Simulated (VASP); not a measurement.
All values below come from modified Becke-Johnson potential (mBJ), VASP's PBE PAW potentials (set 64) (plane waves; VASP).

A VASP calculation is set up with these files.

KPOINTS:
```
K-points
0
G
  4 4 4
0 0 0
```

**INCAR**
```
ALGO = Normal
EDIFF = 1E-6
ENCUT = 400
ISIF = 0
ISMEAR = 0
LASPH = .True.
LCHARG = .False.
LMAXMIX = 4
LMIXTAU = .True.
LREAL = .False.
LWAVE = .False.
METAGGA = MBJ
NELM = 200
PREC = Accurate
SIGMA = 0.05
SYSTEM = In4Sb4
```

**POSCAR**
```
In4Sb4
1.0
  6.6375072668   0.0000000000   0.0000000000
  0.0000000000   6.6375072668   0.0000000000
  0.0000000000   0.0000000000   6.6375072668
In Sb
4 4
direct
  0.0000000000   0.0000000000   0.0000000000
  0.5000000000   0.5000000000   0.0000000000
  0.5000000000   0.0000000000   0.5000000000
  0.0000000000   0.5000000000   0.5000000000
  0.2500000000   0.2500000000   0.2500000000
  0.7500000000   0.7500000000   0.2500000000
  0.7500000000   0.2500000000   0.7500000000
  0.2500000000   0.7500000000   0.7500000000
```

POTCAR, in this order: In_d Sb (PBE.64 set). Program: vasp_std. Read from the step before: WAVECAR.

Output

OSZICAR:
```
       N       E                     dE             d eps       ncg     rms          rms(c)
DAV:   1     0.235644354288E+04    0.23564E+04   -0.25476E+00  1130   0.109E+01    0.283E+00
DAV:   2     0.235628858364E+04   -0.15496E+00   -0.36399E+00   860   0.133E+01    0.319E+00
DAV:   3     0.235650193091E+04    0.21335E+00   -0.15864E-01   922   0.221E+00    0.302E+00
DAV:   4     0.235681041299E+04    0.30848E+00   -0.22545E-01   942   0.163E+00    0.237E+00
DAV:   5     0.235751477314E+04    0.70436E+00   -0.38501E-01   876   0.248E+00    0.562E-01
DAV:   6     0.235788801940E+04    0.37325E+00   -0.88550E-02   860   0.989E-01    0.420E-01
DAV:   7     0.235800407731E+04    0.11606E+00   -0.24954E-02   872   0.517E-01    0.374E-01
DAV:   8     0.235803591073E+04    0.31833E-01   -0.20607E-02   866   0.589E-01    0.114E-01
DAV:   9     0.235810660769E+04    0.70697E-01   -0.14577E-02   872   0.483E-01    0.111E-01
DAV:  10     0.235811932755E+04    0.12720E-01   -0.10537E-03   947   0.149E-01    0.792E-02
DAV:  11     0.235813700882E+04    0.17681E-01   -0.28122E-04   884   0.684E-02    0.463E-02
DAV:  12     0.235814952227E+04    0.12513E-01   -0.23190E-04   892   0.606E-02    0.617E-02
DAV:  13     0.235814943196E+04   -0.90317E-04   -0.26104E-05  1086   0.491E-02    0.357E-02
DAV:  14     0.235814904344E+04   -0.38852E-03   -0.15476E-06   673   0.671E-03    0.372E-02
DAV:  15     0.235814888888E+04   -0.15456E-03   -0.29344E-06   706   0.741E-03    0.210E-02
DAV:  16     0.235814912213E+04    0.23324E-03   -0.21680E-05   724   0.188E-02    0.839E-03
DAV:  17     0.235814915680E+04    0.34679E-04   -0.23174E-06   725   0.764E-03    0.673E-03
DAV:  18     0.235814778799E+04   -0.13688E-02   -0.44763E-07   515   0.373E-03    0.574E-03
DAV:  19     0.235814800807E+04    0.22008E-03   -0.36476E-07   460   0.458E-03    0.359E-03
DAV:  20     0.235814729534E+04   -0.71273E-03   -0.41541E-07   463   0.432E-03    0.140E-03
DAV:  21     0.235814764201E+04    0.34667E-03   -0.11929E-07   466   0.353E-03    0.793E-04
DAV:  22     0.235814743425E+04   -0.20776E-03   -0.42749E-08   460   0.204E-03    0.698E-04
DAV:  23     0.235814760133E+04    0.16708E-03   -0.23933E-08   466   0.178E-03    0.155E-04
DAV:  24     0.235814768750E+04    0.86177E-04   -0.15119E-08   466   0.795E-04    0.149E-04
DAV:  25     0.235814769066E+04    0.31519E-05   -0.59860E-09   466   0.531E-04    0.244E-04
DAV:  26     0.235814768058E+04   -0.10074E-04   -0.33163E-09   463   0.385E-04    0.386E-04
DAV:  27     0.235814769347E+04    0.12892E-04   -0.20855E-09   463   0.289E-04    0.457E-04
DAV:  28     0.235814765500E+04   -0.38470E-04   -0.15691E-09   460   0.283E-04    0.492E-04
DAV:  29     0.235814766499E+04    0.99830E-05   -0.12396E-09   460   0.256E-04    0.517E-04
DAV:  30     0.235814766947E+04    0.44816E-05   -0.11089E-09   463   0.188E-04    0.547E-04
DAV:  31     0.235814767973E+04    0.10264E-04   -0.69313E-10   466   0.192E-04    0.547E-04
DAV:  32     0.235814767214E+04   -0.75930E-05   -0.66004E-10   460   0.126E-04    0.464E-04
DAV:  33     0.235814767112E+04   -0.10157E-05   -0.58528E-10   466   0.153E-04    0.371E-04
DAV:  34     0.235814766700E+04   -0.41222E-05   -0.38905E-10   463   0.109E-04    0.411E-04
DAV:  35     0.235814767722E+04    0.10214E-04   -0.28203E-10   457   0.111E-04    0.399E-04
DAV:  36     0.235814768924E+04    0.12026E-04   -0.20359E-10   457   0.779E-05    0.411E-04
DAV:  37     0.235814769972E+04    0.10477E-04   -0.17977E-10   457   0.904E-05    0.371E-04
DAV:  38     0.235814771547E+04    0.15751E-04   -0.14865E-10   457   0.716E-05    0.343E-04
DAV:  39     0.235814772121E+04    0.57356E-05   -0.11155E-10   457   0.700E-05    0.352E-04
DAV:  40     0.235814773107E+04    0.98625E-05   -0.90866E-11   457   0.614E-05    0.272E-04
DAV:  41     0.235814773554E+04    0.44674E-05   -0.68752E-11   457   0.563E-05    0.175E-04
DAV:  42     0.235814773877E+04    0.32388E-05   -0.33010E-11   457   0.511E-05    0.124E-04
DAV:  43     0.235814774119E+04    0.24120E-05   -0.16863E-11   457   0.413E-05    0.638E-05
DAV:  44     0.235814774333E+04    0.21404E-05   -0.22962E-11   457   0.324E-05    0.368E-05
DAV:  45     0.235814774426E+04    0.93331E-06   -0.11872E-11   457   0.227E-05
   1 F= 0.23581477E+04 E0= 0.23581481E+04  d E =-.675170E-03
```

**OUTCAR**
```
------------------------ aborting loop because EDIFF is reached ----------------------------------------
  volume of cell :      292.43
      direct lattice vectors                 reciprocal lattice vectors
     6.637507267  0.000000000  0.000000000     0.150658969  0.000000000  0.000000000
     0.000000000  6.637507267  0.000000000     0.000000000  0.150658969  0.000000000
     0.000000000  0.000000000  6.637507267     0.000000000  0.000000000  0.150658969
  FREE ENERGIE OF THE ION-ELECTRON SYSTEM (eV)
  ---------------------------------------------------
  free  energy   TOTEN  =      2358.1477442603 eV

  energy  without entropy=     2358.1484194302  energy(sigma->0) =     2358.14808185

     CMBJ =    1.0000

     CMBJA=   -0.0120

     CMBJB=    1.0230

     CMBJE=    0.5000

    CMBJ =    1.2059
```
(Selected blocks of OUTCAR.)

OUTCAR:
```
 val. band max:        4.3047067056   @ k =   0.0000   0.0000   0.0000

 cond. band min:       4.3928604982   @ k =   0.0000   0.0000   0.0000


 Fermi energy:         4.3600235709

 k-point     1 :       0.0000    0.0000    0.0000
  band No.  band energies     occupation
      1     -10.6894      2.00000
      2     -10.6894      2.00000
      3     -10.6894      2.00000
      4     -10.6397      2.00000
      5     -10.6397      2.00000
      6     -10.6397      2.00000
      7     -10.6102      2.00000
      8     -10.6102      2.00000
      9     -10.6102      2.00000
     10     -10.6102      2.00000
     11     -10.6102      2.00000
     12     -10.6102      2.00000
     13     -10.5650      2.00000
     14     -10.5650      2.00000
     15     -10.5650      2.00000
     16     -10.5538      2.00000
     17     -10.5538      2.00000
     18     -10.5471      2.00000
     19     -10.5471      2.00000
     20     -10.5471      2.00000
     21      -5.7553      2.00000
     22      -4.0969      2.00000
     23      -4.0969      2.00000
     24      -4.0969      2.00000
     25      -0.9939      2.00000
     26      -0.9939      2.00000
     27      -0.9939      2.00000
     28       2.3932      2.00000
     29       2.3932      2.00000
     30       2.3932      2.00000
     31       2.3932      2.00000
     32       2.3932      2.00000
     33       2.3932      2.00000
     34       4.3047      1.88234
     35       4.3047      1.88233
     36       4.3047      1.88232
     37       4.3929      0.35301
     38       6.1201      0.00000
     39       6.1201      0.00000
     40       6.1201      0.00000
     41       6.2877      0.00000
     42       6.2877      0.00000
     43       6.2877      0.00000

 k-point     2 :       0.2500    0.0000    0.0000
  band No.  band energies     occupation
      1     -10.6853      2.00000
      2     -10.6853      2.00000
      3     -10.6825      2.00000
      4     -10.6474      2.00000
      5     -10.6354      2.00000
...
```

mBJ is a potential without an energy functional, so only the levels count. Unless said otherwise, spin-orbit coupling is left out, though it shifts the bands of the heavy elements here.

The cell is a supercell. The cell's shape comes from a PBE relaxation.
